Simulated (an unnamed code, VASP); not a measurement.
# SnPt: VASP beside the unnamed code

Aim: how closely do two programs agree when they are given the same cell, functional and k mesh? The cell is generated by rule, not measured, and may not be a known phase. The structure shown is the start of the unnamed-code relaxation below; VASP solves that cell, so the two are compared at the walk's first step.

Program: the unnamed code. Level of theory: plane waves, with VASP 6.6.1 beside it; PBEsol. Results are calculated unless marked as measured.

### 1. Set-up

Symmetry: P6_3mc, No. 186, hexagonal system. Conventional cell: a = 4.092 Å, b = 4.092 Å, c = 7.006 Å, α = 90.00°, β = 90.00°, γ = 120.00°. Nearest to Pt lie 4 Sn at 2.53 to 2.59 Å. Nearest to Sn lie 4 Pt at 2.53 to 2.59 Å. Farther neighbours are not listed.

As a file:

```cif
data_structure
_symmetry_space_group_name_H-M 'P6_3mc'
_symmetry_Int_Tables_number 186
_cell_length_a 4.0924
_cell_length_b 4.0924
_cell_length_c 7.0065
_cell_angle_alpha 90.000
_cell_angle_beta 90.000
_cell_angle_gamma 120.000
_cell_volume 101.62
loop_
_atom_site_label
_atom_site_type_symbol
_atom_site_symmetry_multiplicity
_atom_site_Wyckoff_symbol
_atom_site_fract_x
_atom_site_fract_y
_atom_site_fract_z
_atom_site_occupancy
Pt1 Pt 2 b 0.33333 0.66667 0.00272 1
Sn1 Sn 2 b 0.33333 0.66667 0.37228 1
```

### 2. The unnamed code: relaxation, PBEsol

The unnamed code runs on its default PAW (the set named soft_2) files.

The two programs are compared at the cell with which this relaxation starts, whose forces are those of its first step.

Input file input.yaml:

```yaml
crystal:
  lattice:
    - [4.092362111, 2.7242e-06, 0.0]
    - [-2.0461834147, 3.5440881874, 0.0]
    - [0.0, 0.0, 7.0064632672]
  atoms:
    - { symbol: Pt, position: [0.3333333333, 0.6666666667, 0.0027153186] }
    - { symbol: Pt, position: [0.6666666667, 0.3333333333, 0.5027153186] }
    - { symbol: Sn, position: [0.3333333333, 0.6666666667, 0.3722846814] }
    - { symbol: Sn, position: [0.6666666667, 0.3333333333, 0.8722846814] }
kpoints:
  mp_grid: { grid: [12, 12, 6] }
hamiltonian:
  xc: pbesol
scf:
  occupations: { method: methfessel_paxton, width: 0.15 }
output:
  forces: true
  stress: true
  eigenvalues: true
relax:
  adjacent_minimum: "off"
  f_tol: 0.001
  max_steps: 60
  cell: { stress_tol: 0.02, fix: [a, b, gamma] }
```

Started as:

```console
$ dft run input.yaml --threads 8 --pin off --max-ram 14336MiB --backend cpu --events-out ev --progress --plain --runs-dir out
```

Numbers of over 12 decimals in the logs are rounded to 6 here.

Log:

```text
Engine: dft, aarch64-unknown-linux-gnu
Pseudopotentials: kind: paw
Pseudopotential: Pt, paw, valence charge 18, recommended cutoff 420 eV (normal), Pt.paw
Pseudopotential: Sn, paw, valence charge 14, recommended cutoff 420 eV (normal), Sn.paw
Functional definition: PBEsol
  exchange = pbesol_x
  correlation = pbesol_c
Crystal: 4 atoms, lattice volume = 101.620 Å³
Basis set: ecut = 420 eV, 1979 PW (Γ), exchange–correlation on 60×60×96 points (8 copies of the dense FFT grid, shifted against one another)
Bands: 39, of which v1, the nominal top of the filled ones, is band 32 counted from 1 (31 counted from 0)
Symmetry: 12 space group operations
Space group: P63mc (ITA 186), of the structure as read, at distance tolerance 4.7e-5 Å
k-points: 76 of 864 (time reversal used)
Non-local potential: Pt, projectors of the file, l = 0: 3, l = 1: 2, l = 2: 2, l = 3: 1
Non-local potential: Sn, projectors of the file, l = 0: 2, l = 1: 2, l = 2: 2, l = 3: 2
PAW form: soft (Blöchl's): semilocal exchange-correlation on the pseudo side does not see the compensation charge
PAW frozen core: Pt, regenerated for the run's functional, and the local potential with it (the file was generated under x = pbe(κ = 0.804, μ = 0.219515), c = pbe(β = 0.066725))
PAW frozen core: Sn, regenerated for the run's functional, and the local potential with it (the file was generated under x = pbe(κ = 0.804, μ = 0.219515), c = pbe(β = 0.066725))
PAW one-centre angular grid: Pt, 590 points (default); XC on 64 Gauss nodes
PAW one-centre angular grid: Sn, 590 points (default); XC on 64 Gauss nodes
Initial density: superposition of atomic densities (neutral atoms: chi_scale 0, normalization atom), corrected by the library's trained network
Initial wavefunctions: pseudopotential atomic-orbital guess
Functional: x = pbesol(κ = 0.804, μ = 0.123457), c = pbesol(β = 0.046)
SCF iter   1: F=—  HF=-36667.306478 eV  |F-HF|=—  |Δ(HF+E_count)|=         —  Δρ=3.56e-3  dr2=1.24e-2  ethr=1.77e-3  ⟨swp⟩=6.5  Hψ=11982  notcnv=0
preconditioner: auto → LDOS  [metal: Δε(μ)=0.016 eV  Ē_g=14.977 eV  σ=0.150 eV  W_gap=0.09  n_scr=34 (ndim 8)  ℏωp=25.5 eV  f_vac=0.044  D(μ)=1.67/eV (n_scr^D=2)  β→1.0]
SCF iter   2: F=—  HF=-36667.306305 eV  |F-HF|=—  |Δ(HF+E_count)|=   1.73e-4  S|Δr|=    0.00e0  Δρ=3.01e-3  dr2=1.03e-2  ethr=1.93e-5  ⟨swp⟩=2.0  Hψ=5851  notcnv=0
SCF iter   3: F=—  HF=-36667.303440 eV  |F-HF|=—  |Δ(HF+E_count)|=   2.87e-3  S|Δr|=    0.00e0  Δρ=3.54e-4  dr2=1.29e-4  ethr=1.61e-5  ⟨swp⟩=2.9  Hψ=4560  notcnv=0
SCF iter   4: F=—  HF=-36667.303420 eV  |F-HF|=—  |Δ(HF+E_count)|=   1.98e-5  S|Δr|=    0.00e0  Δρ=8.61e-5  dr2=8.40e-6  ethr=2.02e-7  ⟨swp⟩=2.0  Hψ=4978  notcnv=0
SCF iter   5: F=—  HF=-36667.303417 eV  |F-HF|=—  |Δ(HF+E_count)|=   3.86e-6  S|Δr|=    0.00e0  Δρ=2.13e-5  dr2=5.55e-7  ethr=1.31e-8  ⟨swp⟩=2.0  Hψ=4640  notcnv=0
SCF iter   6: F=-36667.303417 eV  HF=-36667.303417 eV  |F-HF|=1.87e-8  |Δ(HF+E_count)|=   1.25e-8  S|Δr|=    0.00e0  Δρ=6.01e-6  dr2=4.88e-8  ethr=1.56e-10  ⟨swp⟩=9.8  Hψ=13901  notcnv=0
SCF 1 converged in 6 iterations: F = -36667.303417 eV  dr2 = 4.88e-8
  greatest PAW one-centre occupation: 1.000 electrons in one spin orbital (limit 2), on the Pt atom at site 1 (counted from 0), in its partial waves of l = 0
relax step   1: F+E_penalty+E_count = -36667.30341657 eV  Δ(F+E_penalty+E_count) = +0.000e0 eV  max|allowed force component| = 3.890e-1 eV/Å  Δτ_max = 0.0000 Å  P = +3.982 GPa  Ω = 101.620 Å³  fix = [a, b, gamma]  reactions: a +4.854, b +4.854 GPa  (6 SCF iters, dr2 threshold 1.00e-7 eV, accepted)
[...]
relax step   4: F+E_penalty+E_count = -36667.35617427 eV  Δ(F+E_penalty+E_count) = -7.865e-5 eV  max|allowed force component| = 1.476e-2 eV/Å  Δτ_max = 0.0006 Å  P = +0.250 GPa  Ω = 104.897 Å³  energy of the carried Pulay correction = -1.562e-3 eV  fix = [a, b, gamma]  reactions: a +0.400, b +0.400 GPa  (4 SCF iters, dr2 threshold 6.19e-8 eV, accepted)
[...]
relax step   5: F+E_penalty+E_count = -36667.35618947 eV  Δ(F+E_penalty+E_count) = -1.521e-5 eV  max|allowed force component| = 1.892e-5 eV/Å  Δτ_max = 0.0008 Å  P = +0.227 GPa  Ω = 104.913 Å³  energy of the carried Pulay correction = -1.569e-3 eV  fix = [a, b, gamma]  reactions: a +0.341, b +0.341 GPa  (4 SCF iters, dr2 threshold 1.36e-8 eV, accepted)
[...]
relax step   6: F+E_penalty+E_count = -36667.35771847 eV  Δ(F+E_penalty+E_count) = -1.529e-3 eV  max|allowed force component| = 1.328e-4 eV/Å  Δτ_max = 0.0000 Å  P = +0.220 GPa  Ω = 104.913 Å³  fix = [a, b, gamma]  reactions: a +0.332, b +0.332 GPa  stress off target by 5.29e-3 GPa on what of the cell is left free  SCF on the basis re-selected at this cell (its energy is not comparable with the rows above)  (6 SCF iters)
basis re-selected at this cell: Δ(F+E_penalty+E_count) = -1.529e-3 eV, ΔP = -0.007 GPa vs the last step (what re-selecting the basis moved, of the pressure what is left beyond the Pulay correction that the steps carried, after the strain that the cell walked since its last selection, with what the two solves' SCF thresholds leave and, on support functions, any second-order correction that the steps lacked; it is no measure of the basis error at this ecutwfc). The dense FFT grid was sized anew with the basis: this SCF ran on 30×30×50 points, the steps before it on 30×30×48, so part of this shift can come from that change (see relax.cell in the input reference). [rest of the remark cut]
SCF converged after 6 iterations
Stability not checked: this state was not tested for a lower state beside it, because cold or Methfessel-Paxton smearing, or corrected tetrahedra, fill the levels in a way that the test cannot read (fill_not_monotonic; see scf.lower_state_search)
Free energy (F): -36667.357718 eV
Harris-Foulkes:  -36667.357718 eV  (|F-HF|=7.28e-12)
Internal energy: -36667.356238 eV  (E = F + TS)
E sigma→0 (E₀):  -36667.357348 eV
Entropy (-TS):   -0.001481 eV (-0.370 meV/atom)
Fermi energy:    10.971832 eV
--- Per-component energies (eV) ---
  E_band       = -845.800990
  E_kinetic    = 1655.787742
  E_local      = -6979.582304  (includes V_loc(G=0)·N_el)
  E_nonlocal   = 348.474722
  E_hartree    = 3114.413669
  E_xc         = -1277.584573
  E_vxc        = -796.741991  (∫ρ·V_xc dr)
  E_paw        = -26769.215016  (= ΣΔE_a)
  E_vpaw       = -1302.566862  (= ΣTr[D̂ρ^β])
  E_aug_tail   = 0.000361  (compensation charges beyond the density's cutoff)
  E_ewald      = -6760.794481
  E_core_change = 1.143642  (= ΣΔE_core)
  E_smearing   = -0.001481  (= −TS)
  E_closure    = -0.000000  (closes the sum)
  Σ components = -36667.357718   (vs F -36667.357718, Δ=0.00e0)
--- Forces (eV/Å), atoms counted from 1 ---
  atom   1  Pt     0.00000000    -0.00000000     0.00013290
  atom   2  Pt    -0.00000000     0.00000000     0.00013290
  atom   3  Sn    -0.00000000    -0.00000000    -0.00013261
  atom   4  Sn     0.00000000     0.00000000    -0.00013261
  max |Σ_I F_I| component: 5.82e-7 eV/Å
--- Stress (GPa, compression-positive) ---
        0.332364       0.000000       0.000000
        0.000000       0.332364      -0.000000
        0.000000      -0.000000      -0.005291
  P = ⅓ Tr σ = 0.2198 GPa (2.198 kbar)
--- Band table (eV; the first three rows and the last of 76) ---
  k-point 0: bands = [... 28 lower, 8.3777, 8.3777, 8.4971, 14.4598, 14.4598, 15.4334, 16.1727, 16.8667, ... 3 higher]
  k-point 1: bands = [... 28 lower, 8.3719, 8.3719, 8.8633, 14.1671, 14.5639, 14.5639, 16.5467, 16.5467, ... 3 higher]
  k-point 2: bands = [... 28 lower, 8.3495, 8.3495, 9.7983, 12.5757, 14.8680, 14.8680, 15.9408, 15.9408, ... 3 higher]
  k-point 75: bands = [... 28 lower, 8.5205, 8.5205, 9.4985, 9.4985, 10.6561, 10.6561, 12.7594, 12.7594, ... 3 higher]
--- Relaxed structure (5 steps of the walk, 5 accepted, 1 SCFs on fresh bases) ---
  F+E_penalty+E_count = -36667.35771847 eV   max|allowed force component| = 1.328e-4 eV/Å   (the final SCF, on the basis selected at the relaxed cell)
  cell:  # Å, volume = 104.9127 Å³
    - [4.092362, 2.7241847552010843e-6, 7.36166099688591e-18]
    - [-2.046183, 3.544088, -3.680834742380154e-18]
    - [1.2603774045905085e-17, 0, 7.233513]
  atoms:
    - { symbol: Pt, position: [0.333333, 0.666667, 0.00844147] }
    - { symbol: Pt, position: [0.666667, 0.333333, 0.508441] }
    - { symbol: Sn, position: [0.333333, 0.666667, 0.366559] }
    - { symbol: Sn, position: [0.666667, 0.333333, 0.866559] }
```

The job ended after 52 s (8 threads of Arm Neoverse N1, shared host).

Reading the cycles: dr2 is the Hartree energy of the density residual (eV), the measure of convergence; HF is the Harris–Foulkes estimate of the energy, which meets the free energy F at convergence.

### 3. VASP: single point, PBEsol, start cell, pair 1

The same cell, functional, mesh and smearing now go to VASP, with its own data sets.

Lines of VASP's logs that name or quote its potential files are left out.

Input file INCAR:

```
SYSTEM = SnPt
PREC = Accurate
ENCUT = 400
EDIFF = 1E-06
NELM = 120
ISMEAR = 1
SIGMA = 0.15
LREAL = .FALSE.
ALGO = Normal
GGA = PS
NBANDS = 30
LASPH = .TRUE.
LORBIT = 11
LWAVE = .FALSE.
LCHARG = .FALSE.
ISIF = 2
GGA_COMPAT = .FALSE.
KPAR = 2
```

Input file POSCAR:

```
SnPt
1.0
    4.0923620000      0.0000030000      0.0000000000
   -2.0461830000      3.5440880000      0.0000000000
    0.0000000000      0.0000000000      7.0064630000
Pt Sn
2 2
Direct
    0.3333331234      0.6666665726      0.0027153501
    0.6666666322      0.3333334274      0.5027152787
    0.3333331234      0.6666665726      0.3722847034
    0.6666666322      0.3333334274      0.8722847748
```

Input file KPOINTS:

```
Automatic mesh
0
Gamma
12 12 6
0 0 0
```

Potentials, in the order of the species: Pt and Sn_d (PBE family, release 64).

Started as:

```console
$ mpirun -np 2 vasp_std
```

Log:

```text
[banner, memory and clock lines left out]
running    2 mpi-ranks, on    1 nodes
 distrk:  each k-point on    1 cores,    2 groups
 distr:  one band on    1 cores,    1 groups

 POSCAR found type information on POSCAR PtSn
 POSCAR found :  2 types and       4 ions
|                                                                             |
|               ----> ADVICE to this user running VASP <----                  |
|                                                                             |
|     You enforced a specific xc type in the INCAR file but a different       |
|     [... a line on the potential file left out ...]
|     I HOPE YOU KNOW WHAT YOU ARE DOING!                                     |
|                                                                             |

 LDA part: xc-table for (Slater+PW92), standard interpolation
 POSCAR, INCAR and KPOINTS ok, starting setup
 FFT: planning ... GRIDC
 FFT: planning ... GRID_SOFT
 FFT: planning ... GRID
 WAVECAR not read
 entering main loop
       N       E                     dE             d eps       ncg     rms          rms(c)
DAV:   1     0.439159610521E+03    0.43916E+03   -0.20173E+04  4772   0.189E+03
DAV:   2     0.327727759319E+02   -0.40639E+03   -0.38872E+03  4794   0.523E+02
DAV:   3    -0.208445339454E+02   -0.53617E+02   -0.51148E+02  5218   0.162E+02
DAV:   4    -0.229651292796E+02   -0.21206E+01   -0.21131E+01  5246   0.363E+01
DAV:   5    -0.230285326083E+02   -0.63403E-01   -0.63396E-01  5734   0.637E+00    0.899E+00
DAV:   6    -0.226581108488E+02    0.37042E+00   -0.14886E+00  5164   0.747E+00    0.375E+00
DAV:   7    -0.225747950653E+02    0.83316E-01   -0.18901E-01  5988   0.422E+00    0.228E+00
DAV:   8    -0.225493583496E+02    0.25437E-01   -0.51254E-02  6236   0.176E+00    0.178E-01
DAV:   9    -0.225489614364E+02    0.39691E-03   -0.43054E-03  6348   0.741E-01    0.113E-01
DAV:  10    -0.225489562613E+02    0.51751E-05   -0.48620E-04  5760   0.207E-01    0.352E-02
DAV:  11    -0.225489578262E+02   -0.15649E-05   -0.25734E-05  5142   0.397E-02    0.136E-02
DAV:  12    -0.225489607552E+02   -0.29290E-05   -0.48382E-06  4656   0.204E-02    0.325E-03
DAV:  13    -0.225489606026E+02    0.15262E-06   -0.32215E-07  3036   0.481E-03
   1 F= -.22548961E+02 E0= -.22548455E+02  d E =-.151799E-02
```

Parts of OUTCAR (step 3):

```text
ion  position               nearest neighbor table
   1  0.333  0.667  0.003-   4 2.53   4 2.53   4 2.53   3 2.59
   2  0.667  0.333  0.503-   3 2.53   3 2.53   3 2.53   4 2.59
   3  0.333  0.667  0.372-   2 2.53   2 2.53   2 2.53   1 2.59
   4  0.667  0.333  0.872-   1 2.53   1 2.53   1 2.53   2 2.59

  LATTYP: Found a hexagonal cell.
 ALAT       =     4.0923620000
 C/A-ratio  =     1.7120828998

 Subroutine GETGRP returns: Found 12 space group operations
 (whereof  6 operations were pure point group operations)

The static configuration has the point symmetry C_3v.
 The point group associated with its full space group is C_6v.

 Found     76 irreducible k-points:

   k-points           NKPTS =     76   k-points in BZ     NKDIM =     76   number of bands    NBANDS=     30

   dimension x,y,z NGX =    28 NGY =   28 NGZ =   48
   dimension x,y,z NGXF=    56 NGYF=   56 NGZF=   96

   ENCUT  =  400.0 eV  29.40 Ry    5.42 a.u.   6.67  6.67 11.43*2*pi/ulx,y,z

   NELECT =      48.0000    total number of electrons

 k-points in reciprocal lattice and weights: Automatic mesh
   0.00000000  0.00000000  0.00000000       0.001
   0.08333333 -0.00000000  0.00000000       0.007
   0.16666667 -0.00000000  0.00000000       0.007
   0.25000000  0.00000000  0.00000000       0.007
   0.33333333  0.00000000  0.00000000       0.007
   0.41666667 -0.00000000  0.00000000       0.007
   0.50000000  0.00000000  0.00000000       0.003
   0.08333333  0.08333333  0.00000000       0.007
   0.16666667  0.08333333  0.00000000       0.014
[...]
0.33333333  0.25000000  0.50000000       0.014
   0.33333333  0.33333333  0.50000000       0.002

 average (electrostatic) potential at core
       1 -67.2113       2 -67.2113       3-100.0950       4-100.0950

 E-fermi :   6.3606

 k-point     1 :       0.0000    0.0000    0.0000
  band No.  band energies     occupation
    ...
     19       3.5146      2.00000
     20       3.5146      2.00000
     21       3.7559      2.00000
     22       3.7559      2.00000
     23       4.0050      2.00000
     24       9.9327      0.00000
     25       9.9327      0.00000
     26      11.5432      0.00000
     27      11.8204      0.00000
     28      12.2302      0.00000
    ...

 k-point     2 :       0.0833   -0.0000    0.0000
  band No.  band energies     occupation
    ...
     19       3.4831      2.00000
     20       3.5060      2.00000
     21       3.7572      2.00000
     22       3.7637      2.00000
     23       4.0409      2.00000
     24       9.2104     -0.00000
     25       9.6527      0.00000
     26      11.3261      0.00000
     27      11.4970      0.00000
     28      12.1674      0.00000
    ...

 k-point     3 :       0.1667   -0.0000    0.0000
  band No.  band energies     occupation
    ...
     19       3.4025      2.00000
     20       3.4978      2.00000
     21       3.7403      2.00000
     22       3.7580      2.00000
     23       4.1938      2.00000
     24       7.9008     -0.00000
     25       9.0165     -0.00000
     26      10.0261      0.00000
     27      10.9202      0.00000
     28      11.6404      0.00000
    ...

  Total        3.0872079      3.0872080      1.4129275      0.0000005      0.0000000      0.0000000
  in kB       48.6742094     48.6742107     22.2768046      0.0000082      0.0000000      0.0000000
  external PRESSURE =      39.8750749 kB  Pullay stress =       0.0000000 kB

  energy-cutoff  :      400.00
  volume of cell :      101.62
      direct lattice vectors                 reciprocal lattice vectors
     4.092362000  0.000003000  0.000000000     0.244357556  0.141080097  0.000000000
    -2.046183000  3.544088000  0.000000000    -0.000000207  0.282159917  0.000000000
     0.000000000  0.000000000  7.006463000     0.000000000  0.000000000  0.142725367

 POSITION                                       TOTAL-FORCE (eV/Angst)
 -----------------------------------------------------------------------------------
     -0.00000      2.36273      0.01903         0.000000      0.000000      0.392644
      2.04618      1.18137      3.52226         0.000000     -0.000000      0.392644
     -0.00000      2.36273      2.60840         0.000000     -0.000000     -0.392644
      2.04618      1.18137      6.11163        -0.000000      0.000000     -0.392644
 -----------------------------------------------------------------------------------
    total drift:                                0.000613     -0.000063     -0.000107

  FREE ENERGIE OF THE ION-ELECTRON SYSTEM (eV)
  ---------------------------------------------------
  free  energy   TOTEN  =       -22.5489606026 eV

  energy  without entropy=      -22.5474426078  energy(sigma->0) =      -22.54845460

 total charge
# of ion       s       p       d       tot
------------------------------------------
    1        0.793   0.384   8.267   9.444
    2        0.793   0.384   8.267   9.444
    3        1.182   1.149  10.084  12.415
    4        1.182   1.149  10.084  12.415
--------------------------------------------------
tot          3.950   3.065  36.703  43.718

[... 3 further parts left out ...]
```

The run ends at a pressure of 3.99 GPa, with forces up to 0.39 eV/Å.

### 4. Side by side

Known differences besides the potentials themselves: the data sets hold 64 valence electrons in the unnamed code (on its default PAW (the set named soft_2) files) and 48 in VASP; the cutoff is 420 eV in the unnamed code and 400 eV in VASP; the unnamed code makes its cores anew for this functional, VASP keeps those of its PBE data sets. Total energies have different zeros and are not compared.

Forces (eV/Å; atoms numbered as in POSCAR):

```csv
atom,"unnamed code x, y, z","VASP x, y, z"
Pt1,"0.000, 0.000, 0.389","0.000, 0.000, 0.393"
Pt2,"0.000, 0.000, 0.389","0.000, 0.000, 0.393"
Sn3,"0.000, 0.000, -0.389","0.000, 0.000, -0.393"
Sn4,"0.000, 0.000, -0.389","0.000, 0.000, -0.393"
```

The forces differ by 2.1 meV/Å r.m.s., which is 0.9 % of the r.m.s. force of 0.227 eV/Å (both taken over all components).

### 5. The unnamed code: relaxation, PBEsol

The two programs are compared at the cell with which this relaxation starts, whose forces are those of its first step. The cell compared in this pair holds 110.08 Å³, against 101.62 Å³ for the pair before.

The structure compared here is the start of the unnamed-code relaxation; VASP solves that cell, so the two are compared at the walk's first step.

Changes to input.yaml since step 2:

```diff
@@ -2,4 +2,4 @@
   lattice:
-    - [4.092362111, 2.7242e-06, 0.0]
-    - [-2.0461834147, 3.5440881874, 0.0]
+    - [4.2593972992, 2.8354e-06, 0.0]
+    - [-2.1297011051, 3.6887448482, 0.0]
     - [0.0, 0.0, 7.0064632672]
```

Started as:

```console
$ dft run input.yaml --threads 8 --pin off --max-ram 14336MiB --backend cpu --events-out ev --progress --plain --runs-dir out
```

Log:

```text
[...]
Crystal: 4 atoms, lattice volume = 110.084 Å³
Basis set: ecut = 420 eV, 2153 PW (Γ), exchange–correlation on 60×60×96 points (8 copies of the dense FFT grid, shifted against one another)
Bands: 39, of which v1, the nominal top of the filled ones, is band 32 counted from 1 (31 counted from 0)
Symmetry: 12 space group operations
[...]
k-points: 76 of 864 (time reversal used)
[...]
--- Relaxed structure (5 steps of the walk, 5 accepted, 1 SCFs on fresh bases) ---
[...]
cell:  # Å, volume = 106.2048 Å³
    - [4.259397, 2.8353835859817773e-6, 0]
    - [-2.129701, 3.688745, 0]
    - [0, 0, 6.759544]
  atoms:
    - { symbol: Pt, position: [0.333333, 0.666667, -0.00397332] }
    - { symbol: Pt, position: [0.666667, 0.333333, 0.496027] }
    - { symbol: Sn, position: [0.333333, 0.666667, 0.378973] }
    - { symbol: Sn, position: [0.666667, 0.333333, 0.878973] }
[key lines of the parts left out:]
SCF converged after 6 iterations
Free energy (F): -36667.356741 eV
Fermi energy:    10.641748 eV
P = ⅓ Tr σ = -0.2848 GPa (-2.848 kbar)
```

Elapsed: 57 s, on 8 threads of Arm Neoverse N1, shared host.

[end of part 1 of 2]

[Lines on the potential files, build, host, timing and source positions are cut from VASP's logs without a mark.]

[Logs are printed without paths, hosts, clocks, repeated set-up lines and the standing remarks that a program may print on its own settings, such as how far it seeks lower states.]

[Hosts, paths, dates, database ids (printed as entryN), source tags and the programs' standing remarks are cut or masked in the printed files.]

[VASP runs that did not converge can be left out without a line of their own.]
